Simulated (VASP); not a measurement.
# GaSb (F-43m) under uniaxial stress along [001]

How do the elastic response and the band edges of GaSb follow uniaxial stress along [001]?

Main program and level: VASP 6.6.1; PBEsol; plane waves and PAW (Ga_d, Sb), in the first sound run; inputs show where later runs differ.

## (1) The starting structure

The structure is cubic, space group F-43m (No. 216). Conventional cell: a = 6.096 Å, b = 6.096 Å, c = 6.096 Å, α = 90.00°, β = 90.00°, γ = 90.00°. Ga has 4 Sb at 2.64 Å nearest. Nearest to Sb lie 4 Ga at 2.64 Å. Farther neighbours are not listed.

## (2) Relax the crystal, PBEsol

The series starts from the cell that this level prefers, so that zero strain is near zero stress.

Level: PBEsol; plane waves and PAW (Ga_d, Sb).

Input file INCAR:

```
SYSTEM = GaSb
PREC = Accurate
ENCUT = 450
EDIFF = 1E-07
NELM = 120
ISMEAR = 0
SIGMA = 0.02
LREAL = .FALSE.
ALGO = Normal
GGA = PS
NBANDS = 15
LASPH = .TRUE.
LORBIT = 11
LWAVE = .FALSE.
LCHARG = .FALSE.
KPAR = 12
IBRION = 2
NSW = 40
ISIF = 3
EDIFFG = -0.005
POTIM = 0.4
```

Input file POSCAR:

```
GaSb
1.0
    0.0000000000      3.0480000000      3.0480000000
    3.0480000000      0.0000000000      3.0480000000
    3.0480000000      3.0480000000      0.0000000000
Ga Sb
1 1
Direct
    0.0000000000      0.0000000000      0.0000000000
    0.2500000000      0.2500000000      0.2500000000
```

Input file KPOINTS:

```
Automatic mesh
0
Gamma
9 9 9
0 0 0
```

The projector-augmented-wave data sets are Ga_d and Sb (PBE family, release 64).

Run with:

```sh
> mpirun -np 12 vasp_std
```

What it wrote:

```text
[banner, memory and clock lines left out]
running   12 mpi-ranks, on    1 nodes
[...]
|                                                                             |
|           W    W    AA    RRRRR   N    N  II  N    N   GGGG   !!!           |
|           W    W   A  A   R    R  NN   N  II  NN   N  G    G  !!!           |
|           W    W  A    A  R    R  N N  N  II  N N  N  G       !!!           |
|           W WW W  AAAAAA  RRRRR   N  N N  II  N  N N  G  GGG   !            |
|           WW  WW  A    A  R   R   N   NN  II  N   NN  G    G                |
|           W    W  A    A  R    R  N    N  II  N    N   GGGG   !!!           |
|                                                                             |
|     For optimal performance we recommend to set                             |
|       NCORE = 2 up to number-of-cores-per-socket                            |
|     NCORE specifies how many cores store one orbital (NPAR=cpu/NCORE).      |
|     This setting can greatly improve the performance of VASP for DFT.       |
[...]
DAV:  13    -0.815028012923E+01    0.19904E-07   -0.42437E-08   910   0.145E-03
   1 F= -.81502801E+01 E0= -.81502785E+01  d E =-.815028E+01
[...]
N       E                     dE             d eps       ncg     rms          rms(c)
DAV:   1    -0.816106315448E+01   -0.10783E-01   -0.13185E-01  1316   0.603E+00    0.575E-01
DAV:   2    -0.815304126619E+01    0.80219E-02   -0.14385E-02  1295   0.220E+00    0.264E-01
DAV:   3    -0.815105582165E+01    0.19854E-02   -0.21951E-03  1330   0.753E-01    0.596E-02
DAV:   4    -0.815084330748E+01    0.21251E-03   -0.23662E-04  1220   0.204E-01    0.201E-02
DAV:   5    -0.815082408147E+01    0.19226E-04   -0.14867E-05  1317   0.457E-02    0.562E-03
DAV:   6    -0.815082352652E+01    0.55495E-06   -0.22602E-06  1323   0.248E-02    0.246E-03
DAV:   7    -0.815082362906E+01   -0.10254E-06   -0.24118E-07  1134   0.556E-03    0.107E-03
DAV:   8    -0.815082367722E+01   -0.48162E-07   -0.26029E-08   721   0.125E-03
   2 F= -.81508237E+01 E0= -.81508002E+01  d E =-.543548E-03
 trial-energy change:   -0.000544  1 .order   -0.000568   -0.001140    0.000003
 step:   0.9969(harm=  0.9973)  dis= 0.00000  next Energy=    -8.150824 (dE=-0.544E-03)
 reached required accuracy - stopping structural energy minimisation
```

Elapsed: 6 s, on 12 MPI ranks of Intel Xeon 6975P-C (Granite Rapids), shared host; peak memory 2.3 GiB.

Lines that name or quote the potential files are left out of all logs, and their timing lines are given in words.

From OUTCAR (step 2):

```text
  Total       -0.0003826     -0.0003826     -0.0003826     -0.0000000      0.0000000      0.0000000
  in kB       -0.0107369     -0.0107369     -0.0107369     -0.0000000      0.0000000      0.0000000
  external PRESSURE =      -0.0107369 kB  Pullay stress =       0.0000000 kB

 POSITION                                       TOTAL-FORCE (eV/Angst)
 -----------------------------------------------------------------------------------
      0.00000      3.05625      3.05625        -0.000000     -0.000000      0.000000
      1.52813      1.52813      1.52813         0.000000      0.000000     -0.000000
 -----------------------------------------------------------------------------------
    total drift:                                0.000000      0.000000      0.000000

  FREE ENERGIE OF THE ION-ELECTRON SYSTEM (eV)
  ---------------------------------------------------
  free  energy   TOTEN  =        -8.1508236772 eV

  energy  without entropy=       -8.1507766538  energy(sigma->0) =       -8.15080017

 reached required accuracy - stopping structural energy minimisation

[... 3 further parts left out ...]
[key lines of the parts left out:]
E-fermi :   4.7709
```

Numbers from this step:

| Quantity | Value |
| --- | --- |
| energy(sigma→0) of the program | -8.1508 eV |
| stress, compression positive | xx, yy, zz 0.00, 0.00, 0.00 GPa |
| volume | 57.095 Å³ |
| ionic steps | 2 |

## (3) Strain across the axis, PBEsol

One member in full: the axis is strained by 1 %, and the two directions across it are strained alike until their mean stress is under 0.012 GPa or five steps are spent.

Level: PBEsol; plane waves and PAW (Ga_d, Sb); cell typed or built by script.

Edit INCAR of step 2 so:

```diff
@@ -15,7 +15,7 @@
 LCHARG = .FALSE.
-KPAR = 12
-IBRION = 2
-NSW = 40
-ISIF = 3
-EDIFFG = -0.005
-POTIM = 0.4
+KPAR = 3
+IBRION = 1
+NSW = 25
+ISIF = 2
+EDIFFG = -0.004
+POTIM = 0.3
```

Input file POSCAR:

```
GaSb
1.0
    0.0000000000      3.0470838320      3.0868151150
    3.0470838320      0.0000000000      3.0868151150
    3.0470838320      3.0470838320      0.0000000000
Ga Sb
1 1
Direct
    0.0000000000      0.0000000000      0.0000000000
    0.2500000000      0.2500000000      0.2500000000
```

KPOINTS is that of step 2.

Run with:

```sh
> mpirun -np 3 vasp_std
```

What it wrote:

```text
[banner, memory and clock lines left out]
running    3 mpi-ranks, on    1 nodes
[...]
[... a notice as in an earlier step ...]

 LDA part: xc-table for (Slater+PW92), standard interpolation
 POSCAR, INCAR and KPOINTS ok, starting setup
[...]
entering main loop
       N       E                     dE             d eps       ncg     rms          rms(c)
DAV:   1     0.776797369404E+02    0.77680E+02   -0.81100E+03  2266   0.136E+03
DAV:   2    -0.222494585839E+01   -0.79905E+02   -0.77051E+02  2628   0.288E+02
DAV:   3    -0.814062298720E+01   -0.59157E+01   -0.59020E+01  2691   0.660E+01
DAV:   4    -0.824723890975E+01   -0.10662E+00   -0.10660E+00  2767   0.100E+01
[...]
DAV:  11    -0.815013536962E+01   -0.94226E-05   -0.12304E-05  2523   0.251E-02    0.386E-03
DAV:  12    -0.815013555473E+01   -0.18511E-06   -0.51031E-07  3034   0.690E-03    0.776E-04
DAV:  13    -0.815013555530E+01   -0.56889E-09   -0.39441E-08  1951   0.138E-03
   1 F= -.81501356E+01 E0= -.81501200E+01  d E =-.815014E+01
 BRION: g(F)=  0.854E-46 g(S)=  0.000E+00
 reached required accuracy - stopping structural energy minimisation
```

Elapsed: 10 s, on 3 MPI ranks; peak memory 0.58 GiB.

Parts of OUTCAR (step 3):

```text
  Total        0.0018683      0.0018683     -0.2016907      0.0000000      0.0000000      0.0000000
  in kB        0.0522220      0.0522220     -5.6375066      0.0000000      0.0000000      0.0000000
  external PRESSURE =      -1.8443542 kB  Pullay stress =       0.0000000 kB

 POSITION                                       TOTAL-FORCE (eV/Angst)
 -----------------------------------------------------------------------------------
      0.00000      0.00000      0.00000         0.000000      0.000000      0.000000
      1.52354      1.52354      1.54341        -0.000000     -0.000000     -0.000000
 -----------------------------------------------------------------------------------
    total drift:                               -0.000000     -0.000000      0.000000

  FREE ENERGIE OF THE ION-ELECTRON SYSTEM (eV)
  ---------------------------------------------------
  free  energy   TOTEN  =        -8.1501355553 eV

  energy  without entropy=       -8.1501044958  energy(sigma->0) =       -8.15012003

[... 1 part as in an earlier step ...]

[... 3 further parts left out ...]
[key lines of the parts left out:]
E-fermi :   4.7437
```

Read from the output:

| Property | Result |
| --- | --- |
| energy(sigma→0) of the program | -8.1501 eV |
| stress, compression positive | xx, yy, zz 0.01, 0.01, -0.56 GPa |
| ionic steps | 1 |

## (4) Band edges, TB-mBJ with spin-orbit coupling

Short lines in KPOINTS_OPT sample the zone centre along and across the axis, for masses, and the other valleys.

Level: TB-mBJ, spin-orbit coupling; plane waves and PAW (Ga_d, Sb); cell typed or built by script.

Input file INCAR:

```
SYSTEM = GaSb
PREC = Accurate
ENCUT = 450
EDIFF = 1E-06
NELM = 150
ISMEAR = 0
SIGMA = 0.02
LREAL = .FALSE.
ALGO = Normal
METAGGA = MBJ
LASPH = .TRUE.
LNONCOLLINEAR = .TRUE.
MAGMOM = 0 0 0 0 0 0
NBANDS = 28
GGA_COMPAT = .FALSE.
LSORBIT = .TRUE.
LWAVE = .FALSE.
LCHARG = .FALSE.
KPAR = 3
```

POSCAR is that of step 3.

Input file KPOINTS:

```
Automatic mesh
0
Gamma
7 7 7
0 0 0
```

Input file KPOINTS_OPT:

```
Line mode
6
Line-mode
Reciprocal
  0.00000000   0.00000000   0.00000000
  0.02456409   0.02456409   0.00000000

  0.00000000   0.00000000   0.00000000
  0.00000000  -0.02424792  -0.02424792

  0.31000000   0.31000000   0.00000000
  0.50000000   0.50000000   0.00000000

  0.00000000   0.31000000   0.31000000
  0.00000000   0.50000000   0.50000000

  0.45000000   0.45000000   0.45000000
  0.50000000   0.50000000   0.50000000

  0.45000000   0.00000000   0.00000000
  0.50000000   0.00000000   0.00000000

  0.42500000   0.42500000   0.00000000
  0.42500000   0.44924792   0.02424792

  0.50000000   0.50000000   0.50000000
  0.48285413   0.51714587   0.50000000
```

Run with:

```sh
> mpirun -np 3 vasp_ncl
```

What it wrote:

```text
[banner, memory and clock lines left out]
running    3 mpi-ranks, on    1 nodes
[...]
[... a notice as in an earlier step ...]

 LDA part: xc-table for (None), standard interpolation
 POSCAR, INCAR and KPOINTS ok, starting setup
[...]
entering main loop
       N       E                     dE             d eps       ncg     rms          rms(c)
DAV:   1     0.525435856401E+03    0.52544E+03   -0.75060E+03  3340   0.147E+03
DAV:   2     0.423464279650E+03   -0.10197E+03   -0.97744E+02  3560   0.355E+02
DAV:   3     0.411506088629E+03   -0.11958E+02   -0.11797E+02  3892   0.102E+02
DAV:   4     0.411159188262E+03   -0.34690E+00   -0.34602E+00  3764   0.190E+01
[...]
DAV:  29     0.412646799330E+03    0.38473E-05   -0.22314E-11  1624   0.516E-05    0.392E-06
DAV:  30     0.412646801270E+03    0.19398E-05   -0.15714E-11  1624   0.342E-05    0.517E-07
DAV:  31     0.412646801590E+03    0.32045E-06   -0.67170E-12  1624   0.268E-05
   1 F= 0.41264680E+03 E0= 0.41264680E+03  d E =-.193829E-11  mag=    -0.0000     0.0000     0.0000
 Start KPOINTS_OPT (optional k-point list driver)
k-point batch [1-48\48]
       N       E                     dE             ncg
DAV:   1     0.909365465823E+03   -0.15685E+05     2776
DAV:   2    -0.415769493351E+04   -0.50671E+04     2984
DAV:   3    -0.477080866074E+04   -0.61311E+03     3256
DAV:   4    -0.479109844072E+04   -0.20290E+02     3164
DAV:   5    -0.479162320351E+04   -0.52476E+00     3276
DAV:   6    -0.479165164645E+04   -0.28443E-01     3868
DAV:   7    -0.479165199163E+04   -0.34517E-03     3400
DAV:   8    -0.479165199464E+04   -0.30112E-05     2544
DAV:   9    -0.479165199507E+04   -0.43006E-06     2016
```

It took 2.4 min on 3 MPI ranks; peak memory 1.3 GiB; 5.8 min of CPU time.

OUTCAR, selected parts (step 4):

```text
  LATTYP: Found a body centered tetragonal cell.
 ALAT       =     4.3092272809
 C/A-ratio  =     1.4326536587

 Subroutine GETGRP returns: Found  8 space group operations
 (whereof  8 operations were pure point group operations)

The static configuration has the point symmetry D_2d.

 Found     58 irreducible k-points:

   k-points           NKPTS =     58   k-points in BZ     NKDIM =     58   number of bands    NBANDS=     28

   dimension x,y,z NGX =    30 NGY =   30 NGZ =   30
   dimension x,y,z NGXF=    60 NGYF=   60 NGZF=   60

   ENCUT  =  450.0 eV  33.07 Ry    5.75 a.u.   7.50  7.50  7.45*2*pi/ulx,y,z

   NELECT =      18.0000    total number of electrons

 E-fermi :   5.1208

 k-point     1 :       0.0000    0.0000    0.0000
  band No.  band energies     occupation
    ...
     14       4.3360      1.00000
     15       4.9864      1.00000
     16       4.9864      1.00000
     17       5.0392      1.00000
     18       5.0392      1.00000
     19       5.6492      0.00000
     20       5.6492      0.00000
     21       7.7693      0.00000
     22       7.7693      0.00000
     23       7.9479      0.00000
    ...

 k-point     2 :       0.1429   -0.0000    0.0000
  band No.  band energies     occupation
    ...
     14       2.7433      1.00000
     15       4.2930      1.00000
     16       4.2985      1.00000
     17       4.7109      1.00000
     18       4.7116      1.00000
     19       6.4113      0.00000
     20       6.4132      0.00000
     21       8.2332      0.00000
     22       8.2381      0.00000
     23       8.3727      0.00000
    ...

  Total      -68.9275780    -68.9275780    -69.3151717      0.0000000      0.0000000      0.0000000
  in kB    -1926.6116456  -1926.6116456  -1937.4453741      0.0000000      0.0000000      0.0000000
  external PRESSURE =   -1930.2228884 kB  Pullay stress =       0.0000000 kB

 POSITION                                       TOTAL-FORCE (eV/Angst)
 -----------------------------------------------------------------------------------
      0.00000      0.00000      0.00000         0.000000      0.000000      0.000000
      1.52354      1.52354      1.54341        -0.000000     -0.000000      0.000000
 -----------------------------------------------------------------------------------
    total drift:                                0.000002      0.000002      0.000001

  FREE ENERGIE OF THE ION-ELECTRON SYSTEM (eV)
  ---------------------------------------------------
  free  energy   TOTEN  =       412.6468015903 eV

  energy  without entropy=      412.6468015903  energy(sigma->0) =      412.64680159

 Spin-Orbit-Coupling matrix elements
 Ion:    1  E_soc:     -0.0116836
 Ion:    2  E_soc:     -0.1185298

[... 1 part as in an earlier step ...]

[... 7 further parts left out ...]
```

## (5) Band edges, r2SCAN with spin-orbit coupling

Short lines in KPOINTS_OPT sample the zone centre along and across the axis, for masses, and the other valleys.

Level: r2SCAN, spin-orbit coupling; plane waves and PAW (Ga_d, Sb); cell typed or built by script.

Edit INCAR of step 4 so:

```diff
@@ -4,3 +4,3 @@
 EDIFF = 1E-06
-NELM = 150
+NELM = 100
 ISMEAR = 0
@@ -9,3 +9,3 @@
 ALGO = Normal
-METAGGA = MBJ
+METAGGA = R2SCAN
 LASPH = .TRUE.
```

POSCAR is that of step 4.

KPOINTS is that of step 4.

KPOINTS_OPT is that of step 4.

Run with:

```sh
> mpirun -np 3 vasp_ncl
```

What it wrote:

```text
[... set-up lines as in an earlier step ...]
 entering main loop
       N       E                     dE             d eps       ncg     rms          rms(c)
DAV:   1     0.817886529822E+02    0.81789E+02   -0.78195E+03  3344   0.153E+03
DAV:   2    -0.260718977171E+02   -0.10786E+03   -0.10353E+03  3600   0.376E+02
DAV:   3    -0.390877190746E+02   -0.13016E+02   -0.12827E+02  3944   0.109E+02
DAV:   4    -0.394786681934E+02   -0.39095E+00   -0.38992E+00  3816   0.207E+01
[...]
DAV:  12    -0.376548096059E+02    0.15042E-04   -0.75887E-05  4288   0.136E-01    0.629E-03
DAV:  13    -0.376548066812E+02    0.29248E-05   -0.59669E-06  3428   0.236E-02    0.476E-03
DAV:  14    -0.376548068473E+02   -0.16617E-06   -0.16657E-07  2072   0.420E-03
   1 F= -.37654807E+02 E0= -.37654807E+02  d E =-.105560E-11  mag=     0.0000     0.0000    -0.0000
 Start KPOINTS_OPT (optional k-point list driver)
k-point batch [1-48\48]
       N       E                     dE             ncg
DAV:   1     0.754816690278E+03   -0.15839E+05     2780
DAV:   2    -0.443056398892E+04   -0.51854E+04     2936
DAV:   3    -0.507369750059E+04   -0.64313E+03     3300
DAV:   4    -0.509542136213E+04   -0.21724E+02     3136
DAV:   5    -0.509596796557E+04   -0.54660E+00     3420
DAV:   6    -0.509599543732E+04   -0.27472E-01     3708
DAV:   7    -0.509599571800E+04   -0.28068E-03     3548
DAV:   8    -0.509599572135E+04   -0.33483E-05     2560
DAV:   9    -0.509599572179E+04   -0.43339E-06     2020
```

Wall time 4.5 min (3 MPI ranks); peak memory 1.3 GiB; 11 min of CPU time.

(Continued in part 2 of 2.)

[Lines on the potential files, build, host, timing and source positions are cut from VASP's logs without a mark.]

[Logs are printed without paths, hosts, clocks, repeated set-up lines and the standing remarks that a program may print on its own settings, such as how far it seeks lower states.]

[Hosts, paths, dates, database ids (printed as entryN), source tags and the programs' standing remarks are cut or masked in the printed files.]

[In band tables of VASP the shares of atoms and orbitals are scaled to a sum of 1 inside the atoms' spheres.]
